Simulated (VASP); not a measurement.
# TaNbO6 (Fm-3m) in VASP: a series of runs

TaNbO6 is run at these levels: PBEsol; tasks: relaxation of cell and atoms, single point.

Program: VASP 6.6.1. These are calculated values, not measurements. Logs are shortened: lines on timing, memory, paths and dates and some standing lists are left out, and cuts for length are marked.

### Step 1. The cell of the first run

It takes space group Fm-3m (No. 225, cubic). Conventional cell: a = 7.842 Å, b = 7.842 Å, c = 7.842 Å, α = 90.00°, β = 90.00°, γ = 90.00°. Ta (site symmetry m-3m) has 6 O at 1.96 Å within 2.6 Å. Nb (site symmetry m-3m) has 6 O at 1.96 Å within 2.6 Å. O (site symmetry 4mm) has 1 Nb at 1.96 Å and 1 Ta at 1.96 Å within 2.6 Å.

### Step 2. Relaxation of cell and atoms, PBEsol

INCAR reads:

```
SYSTEM = TaNbO6
PREC     = Accurate       ! precision mode
ENCUT    = 600            ! plane-wave cutoff, eV
EDIFF    = 1E-6           ! SCF threshold, eV
ISMEAR   = 1              ! smearing method
SIGMA    = 0.05           ! smearing width, eV
LREAL    = .FALSE.        ! projectors in reciprocal space
LASPH    = .TRUE.         ! aspherical terms in the spheres
NELM     = 60             ! most SCF steps
ALGO     = Normal         ! electronic algorithm
ISIF     = 3              ! what is computed and relaxed
LWAVE    = .FALSE.        ! write WAVECAR
LCHARG   = .FALSE.        ! write CHGCAR
GGA      = PS             ! functional
IBRION   = 2              ! ionic algorithm
NSW      = 80             ! ionic steps
EDIFFG   = -0.02          ! ionic threshold
```

KPOINTS reads:

```
Automatic mesh
0
G
  10 10 10
  0 0 0
```

POSCAR reads:

```
TaNbO6
1.0
    0.0000000000      3.9209413249      3.9209413249
    3.9209413249      0.0000000000      3.9209413249
    3.9209413249      3.9209413249      0.0000000000
Ta Nb O
1 1 6
Direct
    0.5000000000      0.5000000000      0.5000000000
    0.0000000000      0.0000000000      0.0000000000
    0.7501987810      0.2498012190      0.2498012190
    0.2498012190      0.2498012190      0.7501987810
    0.7501987810      0.7501987810      0.2498012190
    0.7501987810      0.2498012190      0.7501987810
    0.2498012190      0.7501987810      0.2498012190
    0.2498012190      0.7501987810      0.7501987810
```

Potentials or basis: VASP PAW PBE potentials, release 64 (Ta_pv, Nb_sv, O).

On the command line:

```sh
$ cat potpaw_PBE.64/Ta_pv/POTCAR potpaw_PBE.64/Nb_sv/POTCAR potpaw_PBE.64/O/POTCAR > POTCAR
$ mpirun -np 1 vasp_std > vasp.out
```

OUTCAR:

```text
SYSTEM = TaNbO6
   PREC = Accurate
   ENCUT = 600
   EDIFF = 1E-6
   ISMEAR = 1
   LREAL = .FALSE.
   LASPH = .TRUE.
   NELM = 60
   ISIF = 3
   GGA = PS
   IBRION = 2
   NSW = 80
   EDIFFG = -0.02

 ion  position               nearest neighbor table
   1  0.500  0.500  0.500-   3 1.96   4 1.96   5 1.96   6 1.96   7 1.96   8 1.96
   2  0.000  0.000  0.000-   3 1.96   4 1.96   5 1.96   6 1.96   7 1.96   8 1.96
   3  0.750  0.250  0.250-   2 1.96   1 1.96
   4  0.250  0.250  0.750-   2 1.96   1 1.96
   5  0.750  0.750  0.250-   2 1.96   1 1.96
   6  0.750  0.250  0.750-   2 1.96   1 1.96
   7  0.250  0.750  0.250-   2 1.96   1 1.96
   8  0.250  0.750  0.750-   2 1.96   1 1.96

  LATTYP: Found a face centered cubic cell.
 ALAT       =     7.8418826498

  Lattice vectors:

 A1 = (   0.0000000000,   3.9209413249,   3.9209413249)
 A2 = (   3.9209413249,   0.0000000000,   3.9209413249)
 A3 = (   3.9209413249,   3.9209413249,   0.0000000000)

Analysis of symmetry for initial positions (statically):
=====================================================================
 Subroutine PRICEL returns:
 Original cell was already a primitive cell.

 Routine SETGRP: Setting up the symmetry group for a
 face centered cubic supercell.

 Subroutine GETGRP returns: Found 48 space group operations
 (whereof 48 operations were pure point group operations)
 out of a pool of 48 trial point group operations.

The static configuration has the point symmetry O_h .

Analysis of symmetry for dynamics (positions and initial velocities):
=====================================================================
 Subroutine PRICEL returns:
 Original cell was already a primitive cell.

 Routine SETGRP: Setting up the symmetry group for a
 face centered cubic supercell.

 Subroutine GETGRP returns: Found 48 space group operations
 (whereof 48 operations were pure point group operations)
 out of a pool of 48 trial point group operations.

The dynamic configuration has the point symmetry O_h .

 Subroutine INISYM returns: Found 48 space group operations
 (whereof 48 operations are pure point group operations),
 and found     1 'primitive' translations

----------------------------------------------------------------------------------------

                                     Primitive cell

  volume of cell :     120.5594

  direct lattice vectors                    reciprocal lattice vectors
     0.000000000  3.920941325  3.920941325    -0.127520398  0.127520398  0.127520398
     3.920941325  0.000000000  3.920941325     0.127520398 -0.127520398  0.127520398
     3.920941325  3.920941325  0.000000000     0.127520398  0.127520398 -0.127520398

  length of vectors
     5.545048399  5.545048399  5.545048399     0.220871809  0.220871809  0.220871809

  position of ions in fractional coordinates (direct lattice)
     0.500000000  0.500000000  0.500000000
     0.000000000  0.000000000  0.000000000
     0.750198781  0.249801219  0.249801219
     0.249801219  0.249801219  0.750198781
     0.750198781  0.750198781  0.249801219
     0.750198781  0.249801219  0.750198781
     0.249801219  0.750198781  0.249801219
     0.249801219  0.750198781  0.750198781

  ion indices of the primitive-cell ions
   primitive index   ion index
                 1           1
                 2           2
                 3           3
                 4           4
                 5           5
                 6           6
                 7           7
                 8           8

----------------------------------------------------------------------------------------

 KPOINTS: Automatic mesh

Automatic generation of k-mesh.
 Grid dimensions read from file:
 generate k-points for:   10   10   10

 Generating k-lattice:

  Cartesian coordinates                     Fractional coordinates (reciprocal lattice)
    -0.012752040  0.012752040  0.012752040     0.100000000  0.000000000  0.000000000
     0.012752040 -0.012752040  0.012752040     0.000000000  0.100000000  0.000000000
     0.012752040  0.012752040 -0.012752040     0.000000000  0.000000000  0.100000000

  Length of vectors
     0.022087181  0.022087181  0.022087181

  Shift w.r.t. Gamma in fractional coordinates (k-lattice)
     0.000000000  0.000000000  0.000000000

 Subroutine IBZKPT returns following result:
 ===========================================

 Found     47 irreducible k-points:

 Following reciprocal coordinates:
            Coordinates               Weight
  0.000000  0.000000  0.000000      1.000000
  0.100000  0.000000  0.000000      8.000000
  0.200000  0.000000  0.000000      8.000000
  0.300000  0.000000  0.000000      8.000000
  0.400000  0.000000  0.000000      8.000000
  0.500000  0.000000  0.000000      4.000000
[... 16 lines left out ...]
  0.300000  0.300000  0.000000      6.000000
  0.400000  0.300000  0.000000     24.000000
 [... further k-points ...]
   k-points           NKPTS =     47   k-points in BZ     NKDIM =     47   number of bands    NBANDS=     36
   number of dos      NEDOS =    301   number of ions     NIONS =      8
   total plane-waves  NPLWV = 110592
   dimension x,y,z NGX =    48 NGY =   48 NGZ =   48
   dimension x,y,z NGXF=    96 NGYF=   96 NGZF=   96
   ions per type =               1   1   6
   NGX,Y,Z   is equivalent  to a cutoff of  14.39, 14.39, 14.39 a.u.
   NGXF,Y,Z  is equivalent  to a cutoff of  28.78, 28.78, 28.78 a.u.
 SYSTEM =  TaNbO6
   PREC   = accura    normal or accurate (medium, high low for compatibility)
   ISTART =      0    job   : 0-new  1-cont  2-samecut
   ICHARG =      2    charge: 1-file 2-atom 10-const
   ISPIN  =      1    spin polarized calculation?
   LNONCOLLINEAR =      F non collinear calculations
   LSORBIT =      F    spin-orbit coupling
   LASPH  =      T    aspherical Exc in radial PAW
   ENCUT  =  600.0 eV  44.10 Ry    6.64 a.u.  11.07 11.07 11.07*2*pi/ulx,y,z
   NELM   =     60;   NELMIN=  2; NELMDL= -5     # of ELM steps
   EDIFF  = 0.1E-05   stopping-criterion for ELM
   LREAL  =      F    real-space projection
   EDIFFG = -.2E-01   stopping-criterion for IOM
   NSW    =     80    number of steps for IOM
   IBRION =      2    ionic relax: 0-MD 1-quasi-New 2-CG
   NFREE  =      1    steps in history (QN), initial steepest desc. (CG)
   ISIF   =      3    stress and relaxation
   ISYM   =      2    0-nonsym 1-usesym 2-fastsym
   POTIM  = 0.5000    time-step for ionic-motion
   TEBEG  =    0.0;   TEEND  =   0.0 temperature during run
   PSTRESS=    0.0 pullay stress
   NELECT =      60.0000    total number of electrons
   NUPDOWN=      -1.0000    fix difference up-down
   EMIN   =  10.00;   EMAX   =-10.00  energy-range for DOS
   EFERMI =   0.00;   METHOD = LEGACY
   ISMEAR =     1;   SIGMA  =   0.05  broadening in eV -4-tet -1-fermi 0-gaus
   EFERMI_NEDOS =   21; number of points for ismear=-14 and -15
   IALGO  =     38    algorithm
   IMIX   =      4    mixing-type and parameters
     AMIX     =   0.40;   BMIX     =  1.00
     AMIX_MAG =   1.60;   BMIX_MAG =  1.00
  volume/ion in A,a.u.               =      15.07       101.70
  Fermi-wavevector in a.u.,A,eV,Ry     =   1.297353  2.451642 22.900312  1.683125
  Thomas-Fermi vector in A             =   2.428751
   LORBIT       =      0    0 simple, 1 ext, 2 COOP (PROOUT), +10 PAW based schemes
   GGA     = PS    functional components
   LHFCALC =     F    Hartree Fock is set to
   AEXX    =    0.0000 exact exchange contribution
   IVDW    =     0    specifies the selected vdW correction
   LEPSILON=     F    determine dielectric tensor
   LRPA    =     F    only Hartree local field effects (RPA)
 conjugate gradient relaxation of ions
 non-spin polarized calculation
 Methfessel and Paxton  Order N= 1 SIGMA  =   0.05
  energy-cutoff  :      600.00
  volume of cell :      120.56
 maximum number of plane-waves:      4044
 NGX is ok and might be reduce to    48
   NGX = 23   NGY = 23   NGZ = 23

--------------------------------------- Ionic step        1  -------------------------------------------

 number of electron      60.0000009 magnetization

 Free energy of the ion-electron system (eV)
  ---------------------------------------------------
  ext. energy  EPLUGINS =         0.00000000
  ---------------------------------------------------
  free energy    TOTEN  =       -72.07246778 eV

  energy without entropy =      -72.07165917  energy(sigma->0) =      -72.07219824

------------------------ aborting loop because EDIFF is reached ----------------------------------------

  FORCE on cell =-STRESS in cart. coord.  units (eV):
  Direction    XX          YY          ZZ          XY          YZ          ZX
  --------------------------------------------------------------------------------------
  -------------------------------------------------------------------------------------
  Total       -0.0538916     -0.0538916     -0.0538916      0.0000000      0.0000000      0.0000000
  in kB       -0.7161941     -0.7161941     -0.7161941      0.0000000      0.0000000      0.0000000
  external PRESSURE =      -0.7161941 kB  Pullay stress =       0.0000000 kB
[... 69 lines left out ...]
  energy  without entropy=      -72.0711110385  energy(sigma->0) =      -72.07164959

--------------------------------------- Ionic step        3  -------------------------------------------

 number of electron      60.0000009 magnetization

 Free energy of the ion-electron system (eV)
  ---------------------------------------------------
  ext. energy  EPLUGINS =         0.00000000
  ---------------------------------------------------
  free energy    TOTEN  =       -72.07289846 eV

  energy without entropy =      -72.07209011  energy(sigma->0) =      -72.07262901

 E-fermi :  -0.0531     XC(G=0):  -9.3916

 val. band max:       -0.0557753870   @ k =   0.3000   0.1000   0.0000
 cond. band min:      -0.0417915051   @ k =   0.3000   0.0000   0.0000
 fundamental gap:      0.0139838818
 Fermi energy:        -0.0531167524

 k-point     1 :       0.0000    0.0000    0.0000
  band No.  band energies     occupation
      1     -54.2145      2.00000
      2     -33.5997      2.00000
      3     -33.5997      2.00000
      4     -33.5997      2.00000
      5     -30.4549      2.00000
      6     -30.4549      2.00000
[... 925 lines left out ...]
     35       5.6635      0.00000
     36       5.6767      0.00000

 [... further k-points ...]

------------------------ aborting loop because EDIFF is reached ----------------------------------------

  FORCE on cell =-STRESS in cart. coord.  units (eV):
  Direction    XX          YY          ZZ          XY          YZ          ZX
  --------------------------------------------------------------------------------------
  -------------------------------------------------------------------------------------
  Total       -0.0105868     -0.0105868     -0.0105868      0.0000000      0.0000000      0.0000000
  in kB       -0.1407479     -0.1407479     -0.1407479      0.0000000      0.0000000      0.0000000
  external PRESSURE =      -0.1407479 kB  Pullay stress =       0.0000000 kB
[... 23 lines left out ...]
  FREE ENERGIE OF THE ION-ELECTRON SYSTEM (eV)
  ---------------------------------------------------
  free  energy   TOTEN  =       -72.0728984602 eV

  energy  without entropy=      -72.0720901077  energy(sigma->0) =      -72.07262901

 reached required accuracy - stopping structural energy minimisation
```

Wall time 25 min (1 thread of AMD EPYC 7R13, shared host); peak memory 0.46 GiB.

Results:

| Property | Result |
| --- | --- |
| Free energy | -72.0729 eV |
| Relaxed volume | 15.06 Å³/atom |
| Relaxed cell | a = 5.544 Å, b = 5.544 Å, c = 5.544 Å, α = 60.00°, β = 60.00°, γ = 60.00° |
| Space group after relaxing (to 0.1 Å) | Fm-3m (No. 225) |
| Energy gained by relaxing | 0.1 meV/atom |
| Ionic steps | 3 |
| Pressure after relaxing | 0.0 GPa |
| Band gap on the k mesh | zero (bands 30 and 31 overlap by 0.53 eV) |

The path:
```tsv
step	energy change (eV)	largest force (eV/Å)	pressure (GPa)	volume (Å³)
1	0.0000	0.0852	-0.07	120.56
2	0.0005	0.1297	0.08	120.44
3	-0.0004	0.0002	-0.01	120.51
```

Final structure:
```yaml
crystal:
  lattice:
    - [0.00000, 3.92043, 3.92043]
    - [3.92043, 0.00000, 3.92043]
    - [3.92043, 3.92043, 0.00000]
  atoms:
    - { symbol: Ta, position: [0.50000, 0.50000, 0.50000] }
    - { symbol: Nb, position: [0.00000, 0.00000, 0.00000] }
    - { symbol: O, position: [0.75041, 0.24959, 0.24959] }
    - { symbol: O, position: [0.24959, 0.24959, 0.75041] }
    - { symbol: O, position: [0.75041, 0.75041, 0.24959] }
    - { symbol: O, position: [0.75041, 0.24959, 0.75041] }
    - { symbol: O, position: [0.24959, 0.75041, 0.24959] }
    - { symbol: O, position: [0.24959, 0.75041, 0.75041] }
```

Caveat: the PAW data sets were made with another functional, which shifts forces and pressure a little; spin-orbit coupling is left out, which moves the levels of the heavy elements.

### Step 3. Single point, PBEsol

INCAR reads:

```
SYSTEM = TaNbO6
PREC = Accurate ; ENCUT = 600
EDIFF = 1E-6 ; ISMEAR = 1
SIGMA = 0.05 ; LREAL = .False.
LASPH = .True. ; NELM = 120
ALGO = Normal ; ISIF = 2
LWAVE = .False. ; LCHARG = .True.
GGA = PS ; LELF = .True.
LVHAR = .True. ; NBANDS = 40
GGA_COMPAT = .False.
```

KPOINTS reads:

```
regular mesh
0
Gamma
  10 10 10
  0 0 0
```

POSCAR is that of step 2.

Potentials or basis: VASP PAW PBE potentials, release 64 (Ta_pv, Nb_sv, O).

On the command line:

```sh
$ cat potpaw_PBE.64/Ta_pv/POTCAR potpaw_PBE.64/Nb_sv/POTCAR potpaw_PBE.64/O/POTCAR > POTCAR
$ mpirun -np 1 vasp_std > vasp.out
```

Wall time 3.6 min (1 thread of Intel Xeon 6975P-C (Granite Rapids), shared host); peak memory 0.46 GiB.

The run converged. Its results:

- Free energy: -72.0725 eV
- Pressure: -0.1 GPa
- Largest force: 0.085 eV/Å
- Band gap on the k mesh: zero (bands 30 and 31 overlap by 0.53 eV)

Forces on the atoms (eV/Å):
```
Ta   0.000  0.000  0.000
Nb   0.000  0.000  0.000
O   -0.085  0.000  0.000
O    0.000  0.000 -0.085
O    0.000  0.000  0.085
O    0.000  0.085  0.000
O    0.000 -0.085  0.000
O    0.085  0.000  0.000
```

Levels at points of the mesh, in eV from the Fermi level:
| k point | band 28 | band 29 | band 30 | band 31 | band 32 | band 33 |
| --- | --- | --- | --- | --- | --- | --- |
| (0.00, 0.00, 0.00) | -0.43 | 0.36 | 0.36 | 0.36 | 2.64 | 2.64 |
| (0.50, 0.00, 0.00) | -0.41 | -0.41 | -0.19 | -0.17 | 4.43 | 4.63 |
| (0.50, 0.50, 0.00) | -0.92 | -0.49 | -0.49 | 0.35 | 2.70 | 4.99 |

Caveat: the PAW data sets were made with another functional, which shifts forces and pressure a little; spin-orbit coupling is left out, which moves the levels of the heavy elements.

[end of part 1 of 2]
